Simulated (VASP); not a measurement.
# Ce2MnN3 (P1) in VASP: single point with PBE

Aim: the single point of Ce2MnN3 with PBE.

Program: VASP 6.6.1. These are calculated values, not measurements. Logs are shortened: lines on timing, memory, paths and dates and some standing lists are left out, and cuts for length are marked.

### 1 The structure

The typed cell holds 6 atoms: a = 3.317 Å, b = 3.623 Å, c = 6.523 Å, α = 73.56°, β = 74.94°, γ = 89.66°.

The cell was built by a generator and needn't be a form met in nature.

### 2 Single point, PBE

File INCAR:

```
  PREC = Accurate
  ENCUT = 520
  EDIFF = 1E-6
  ISMEAR = -1
  SIGMA = 0.0184
  LREAL = False
  LASPH = True
  NELM = 100
  ALGO = Fast
  ISIF = 2
  LWAVE = False
  LCHARG = False
  GGA = PE
  NBANDS = 35
```

File KPOINTS:

```
Automatic mesh
0
Gamma
  6 5 3
  0.5 0.5 0.5
```

File POSCAR:

```
Ce2MnN3
1.0
    0.0098710000      3.3166030000     -0.0071590000
    3.6233690000      0.0107460000     -0.0073250000
    1.8287900000      1.6766230000     -6.0325900000
Ce Mn N
2 1 3
Direct
    0.3553590000      0.3114060000      0.3018550000
    0.5814850000      0.6711280000      0.7531830000
    0.9573460000      0.9894130000      0.0270840000
    0.9542390000      0.4340050000      0.0669670000
    0.1356230000      0.1315350000      0.6755980000
    0.8357930000      0.8274480000      0.3142570000
```

Potentials or basis: VASP PAW PBE potentials, release 64 (Ce, Mn_pv, N).

On the command line:

```sh
$ cat potpaw_PBE.64/Ce/POTCAR potpaw_PBE.64/Mn_pv/POTCAR potpaw_PBE.64/N/POTCAR > POTCAR
$ mpirun -np 1 vasp_std > vasp.out
```

OUTCAR:

```text
PREC = Accurate
   ENCUT = 520
   EDIFF = 1E-6
   ISMEAR = -1
   LREAL = False
   LASPH = True
   NELM = 100
   ISIF = 2
   GGA = PE

 ion  position               nearest neighbor table
   1  0.355  0.311  0.302-   4 2.13   4 2.23   5 2.25   6 2.36   6 2.44   3 2.80   3 2.96   3 2.99
                             3 3.11
   2  0.581  0.671  0.753-   5 2.26   5 2.34   4 2.46   3 2.83   3 2.90   3 3.04   3 3.08
   3  0.957  0.989  0.027-   4 1.70   6 1.73   4 1.95   5 2.12   1 2.80   2 2.83   2 2.90   1 2.96
                             1 2.99   2 3.04   2 3.08   1 3.11
   4  0.954  0.434  0.067-   3 1.70   3 1.95   1 2.13   1 2.23   2 2.46
   5  0.136  0.132  0.676-   3 2.12   1 2.25   2 2.26   2 2.34
   6  0.836  0.827  0.314-   3 1.73   1 2.36   1 2.44

  LATTYP: Found a triclinic cell.
 ALAT       =     8.0060977962
 B/A-ratio  =     0.4142624160
 C/A-ratio  =     0.4525790755
 COS(alpha) =     0.0059462714
 COS(beta)  =     0.2269381994
 COS(gamma) =     0.6194928695

  Lattice vectors:

 A1 = (  -1.8143210000,  -4.9673290000,  -6.0109470000)
 A2 = (  -0.0098710000,  -3.3166030000,   0.0071590000)
 A3 = (  -3.6233690000,  -0.0107460000,   0.0073250000)

Analysis of symmetry for initial positions (statically):
=====================================================================
 Subroutine PRICEL returns:
 Original cell was already a primitive cell.

 Routine SETGRP: Setting up the symmetry group for a
 triclinic supercell.

 Subroutine GETGRP returns: Found  1 space group operations
 (whereof  1 operations were pure point group operations)
 out of a pool of  2 trial point group operations.

The static configuration has the point symmetry C_1 .

Analysis of symmetry for dynamics (positions and initial velocities):
=====================================================================
 Subroutine PRICEL returns:
 Original cell was already a primitive cell.

 Routine SETGRP: Setting up the symmetry group for a
 triclinic supercell.

 Subroutine GETGRP returns: Found  1 space group operations
 (whereof  1 operations were pure point group operations)
 out of a pool of  2 trial point group operations.

The dynamic configuration has the point symmetry C_1 .

 Subroutine INISYM returns: Found  1 space group operations
 (whereof  1 operations are pure point group operations),
 and found     1 'primitive' translations

----------------------------------------------------------------------------------------

                                     Primitive cell

  volume of cell :      72.4070

  direct lattice vectors                    reciprocal lattice vectors
     0.009871000  3.316603000 -0.007159000    -0.000725689  0.301696003  0.083629639
     3.623369000  0.010746000 -0.007325000     0.276157029 -0.000641587  0.083539162
     1.828790000  1.676623000 -6.032590000    -0.000334459 -0.000357250 -0.165966961

  length of vectors
     3.316625416  3.623392339  6.522858243     0.313073348  0.288516738  0.165967682

  position of ions in fractional coordinates (direct lattice)
     0.355359000  0.311406000  0.301855000
     0.581485000  0.671128000  0.753183000
     0.957346000  0.989413000  0.027084000
     0.954239000  0.434005000  0.066967000
     0.135623000  0.131535000  0.675598000
     0.835793000  0.827448000  0.314257000

  ion indices of the primitive-cell ions
   primitive index   ion index
                 1           1
                 2           2
                 3           3
                 4           4
                 5           5
                 6           6

----------------------------------------------------------------------------------------

 KPOINTS: Automatic mesh

Automatic generation of k-mesh.
 Grid dimensions read from file:
 generate k-points for:    6    5    3

 Generating k-lattice:

  Cartesian coordinates                     Fractional coordinates (reciprocal lattice)
    -0.000120948  0.050282667  0.013938273     0.166666667 -0.000000000 -0.000000000
     0.055231406 -0.000128317  0.016707832     0.000000000  0.200000000  0.000000000
    -0.000111486 -0.000119083 -0.055322320     0.000000000 -0.000000000  0.333333333

  Length of vectors
     0.052178891  0.057703348  0.055322561

  Shift w.r.t. Gamma in fractional coordinates (k-lattice)
     0.500000000  0.500000000  0.500000000

 Subroutine IBZKPT returns following result:
 ===========================================

 Found     45 irreducible k-points:

 Following reciprocal coordinates:
            Coordinates               Weight
  0.083333  0.100000  0.166667      2.000000
  0.250000  0.100000  0.166667      2.000000
  0.416667  0.100000  0.166667      2.000000
 -0.416667  0.100000  0.166667      2.000000
 -0.250000  0.100000  0.166667      2.000000
 -0.083333  0.100000  0.166667      2.000000
[... 16 lines left out ...]
 -0.250000 -0.300000  0.166667      2.000000
 -0.083333 -0.300000  0.166667      2.000000
 [... further k-points ...]
   k-points           NKPTS =     45   k-points in BZ     NKDIM =     45   number of bands    NBANDS=     35
   number of dos      NEDOS =    301   number of ions     NIONS =      6
   total plane-waves  NPLWV =  39200
   dimension x,y,z NGX =    28 NGY =   28 NGZ =   50
   dimension x,y,z NGXF=    56 NGYF=   56 NGZF=  100
   ions per type =               2   1   3
   NGX,Y,Z   is equivalent  to a cutoff of  14.04, 12.85, 12.74 a.u.
   NGXF,Y,Z  is equivalent  to a cutoff of  28.07, 25.69, 25.49 a.u.
 SYSTEM =  unknown system
   PREC   = accura    normal or accurate (medium, high low for compatibility)
   ISTART =      0    job   : 0-new  1-cont  2-samecut
   ICHARG =      2    charge: 1-file 2-atom 10-const
   ISPIN  =      1    spin polarized calculation?
   LNONCOLLINEAR =      F non collinear calculations
   LSORBIT =      F    spin-orbit coupling
   LASPH  =      T    aspherical Exc in radial PAW
   ENCUT  =  520.0 eV  38.22 Ry    6.18 a.u.   6.17  6.74 12.13*2*pi/ulx,y,z
   NELM   =    100;   NELMIN=  2; NELMDL= -5     # of ELM steps
   EDIFF  = 0.1E-05   stopping-criterion for ELM
   LREAL  =      F    real-space projection
   EDIFFG = 0.1E-04   stopping-criterion for IOM
   NSW    =      0    number of steps for IOM
   IBRION =     -1    ionic relax: 0-MD 1-quasi-New 2-CG
   NFREE  =      0    steps in history (QN), initial steepest desc. (CG)
   ISIF   =      2    stress and relaxation
   ISYM   =      2    0-nonsym 1-usesym 2-fastsym
   POTIM  = 0.5000    time-step for ionic-motion
   TEBEG  =    0.0;   TEEND  =   0.0 temperature during run
   PSTRESS=    0.0 pullay stress
   NELECT =      52.0000    total number of electrons
   NUPDOWN=      -1.0000    fix difference up-down
   EMIN   =  10.00;   EMAX   =-10.00  energy-range for DOS
   EFERMI =   0.00;   METHOD = LEGACY
   ISMEAR =    -1;   SIGMA  =   0.02  broadening in eV -4-tet -1-fermi 0-gaus
   EFERMI_NEDOS =   21; number of points for ismear=-14 and -15
   IALGO  =     68    algorithm
   IMIX   =      4    mixing-type and parameters
     AMIX     =   0.40;   BMIX     =  1.00
     AMIX_MAG =   1.60;   BMIX_MAG =  1.00
  volume/ion in A,a.u.               =      12.07        81.44
  Fermi-wavevector in a.u.,A,eV,Ry     =   1.466051  2.770435 29.243078  2.149306
  Thomas-Fermi vector in A             =   2.581835
   LORBIT       =      0    0 simple, 1 ext, 2 COOP (PROOUT), +10 PAW based schemes
   GGA     = PE    functional components
   LHFCALC =     F    Hartree Fock is set to
   AEXX    =    0.0000 exact exchange contribution
   IVDW    =     0    specifies the selected vdW correction
   LEPSILON=     F    determine dielectric tensor
   LRPA    =     F    only Hartree local field effects (RPA)
 non-spin polarized calculation
 RMM-DIIS sequential band-by-band and
  energy-cutoff  :      520.00
  volume of cell :       72.41
 maximum number of plane-waves:      1963
 NGX is ok and might be reduce to    28
   NGX = 13   NGY = 13   NGZ = 25

 number of electron      52.0000002 magnetization

 Free energy of the ion-electron system (eV)
  ---------------------------------------------------
  ext. energy  EPLUGINS =         0.00000000
  ---------------------------------------------------
  free energy    TOTEN  =       -50.65144242 eV

  energy without entropy =      -50.64172470  energy(sigma->0) =      -50.64658356

 E-fermi :  10.1777     XC(G=0): -12.6407

 val. band max:       10.1724216942   @ k =   0.2500   0.1000   0.5000
 cond. band min:      10.1841452109   @ k =  -0.2500  -0.1000   0.1667
 fundamental gap:      0.0117235167
 Fermi energy:        10.1776593100

 k-point     1 :       0.0833    0.1000    0.1667
  band No.  band energies     occupation
      1     -38.3391      2.00000
      2     -38.1746      2.00000
      3     -37.7002      2.00000
      4     -24.0442      2.00000
      5     -23.6026      2.00000
      6      -9.2018      2.00000
[... 27 lines left out ...]
     34      11.2582      0.00000
     35      11.6774      0.00000

 k-point     2 :       0.2500    0.1000    0.1667
  band No.  band energies     occupation
      1     -38.3383      2.00000
      2     -38.1736      2.00000
      3     -37.7083      2.00000
      4     -23.9255      2.00000
      5     -23.4990      2.00000
      6      -9.0505      2.00000
[... 27 lines left out ...]
     34      11.5611      0.00000
     35      11.8808      0.00000

 k-point     3 :       0.4167    0.1000    0.1667
  band No.  band energies     occupation
      1     -38.3374      2.00000
      2     -38.1727      2.00000
      3     -37.7165      2.00000
      4     -23.7962      2.00000
      5     -23.3963      2.00000
      6      -9.8184      2.00000
[... 27 lines left out ...]
     34      11.5016      0.00000
     35      11.6334      0.00000
[... 723 lines left out ...]
 k-point    23 :      -0.2500   -0.3000    0.1667
  band No.  band energies     occupation
      1     -38.3455      2.00000
      2     -38.1729      2.00000
      3     -37.7075      2.00000
      4     -23.8352      2.00000
      5     -23.4902      2.00000
      6      -8.9706      2.00000
[... 27 lines left out ...]
     34      11.3798      0.00000
     35      11.4666      0.00000

 k-point    24 :      -0.0833   -0.3000    0.1667
  band No.  band energies     occupation
      1     -38.3466      2.00000
      2     -38.1737      2.00000
      3     -37.6995      2.00000
      4     -23.9355      2.00000
      5     -23.6056      2.00000
      6      -8.7101      2.00000
[... 27 lines left out ...]
     34      11.3778      0.00000
     35      12.0573      0.00000

 [... further k-points ...]

------------------------ aborting loop because EDIFF is reached ----------------------------------------

  FORCE on cell =-STRESS in cart. coord.  units (eV):
  Direction    XX          YY          ZZ          XY          YZ          ZX
  --------------------------------------------------------------------------------------
  -------------------------------------------------------------------------------------
  Total       14.8091770     13.3839666     18.1610866     -0.5507110      1.2285605      1.6224153
  in kB      327.6882937    296.1521211    401.8572738    -12.1857918     27.1848256     35.8998002
  external PRESSURE =     341.8992296 kB  Pullay stress =       0.0000000 kB

 VOLUME and BASIS-vectors are now :
 -----------------------------------------------------------------------------
  energy-cutoff  :      520.00
  volume of cell :       72.41
      direct lattice vectors                 reciprocal lattice vectors
     0.009871000  3.316603000 -0.007159000    -0.000725689  0.301696003  0.083629639
     3.623369000  0.010746000 -0.007325000     0.276157029 -0.000641587  0.083539162
     1.828790000  1.676623000 -6.032590000    -0.000334459 -0.000357250 -0.165966961

 POSITION                                       TOTAL-FORCE (eV/Angst)
 -----------------------------------------------------------------------------------
      1.68388      1.68803     -1.82579         1.220952     -1.353869     -2.860370
      3.81490      3.19857     -4.55272        -1.776321      0.733308      1.559617
      3.64399      3.23118     -0.17749        -3.313438      0.409031      2.637895
      1.70445      3.28177     -0.41399         3.464646      0.307325      4.553044
      1.71347      1.58394     -4.07754         1.093946     -0.217099     -1.486811
      3.58111      3.30778     -1.90783        -0.689786      0.121304     -4.403375
 -----------------------------------------------------------------------------------
    total drift:                                0.001975      0.000779      0.001742

  FREE ENERGIE OF THE ION-ELECTRON SYSTEM (eV)
  ---------------------------------------------------
  free  energy   TOTEN  =       -50.6514424226 eV

  energy  without entropy=      -50.6417246962  energy(sigma->0) =      -50.64658356
```

Wall time 8.3 min (1 thread of Intel Xeon 6975P-C (Granite Rapids), shared host); peak memory 0.29 GiB.

What came out:

* Free energy: -50.6514 eV
* Pressure: 34.2 GPa
* Largest force: 5.730 eV/Å
* Band gap on the k mesh: none (metal or under the smearing width)

Forces on the atoms (eV/Å):
```
Ce   1.221 -1.354 -2.860
Ce  -1.776  0.733  1.560
Mn  -3.313  0.409  2.638
N    3.465  0.307  4.553
N    1.094 -0.217 -1.487
N   -0.690  0.121 -4.403
```

Stress tensor (GPa, compression positive):
```
32.77 -1.22  3.59
-1.22 29.62  2.72
 3.59  2.72 40.19
```

Caveat: the k mesh is coarse (spacing up to 0.36 Å⁻¹), so the values aren't converged; the pressure on the cell as given is tens of GPa; the run has no spin polarisation; without U or exact exchange the f levels are misplaced, which can shift volumes; forces of over 1 eV/Å show positions far from the minimum, so gaps and moduli don't describe the material at rest. With open d or f shells a metallic result of PBE can be an artefact of self-interaction; +U or a hybrid may open a gap.
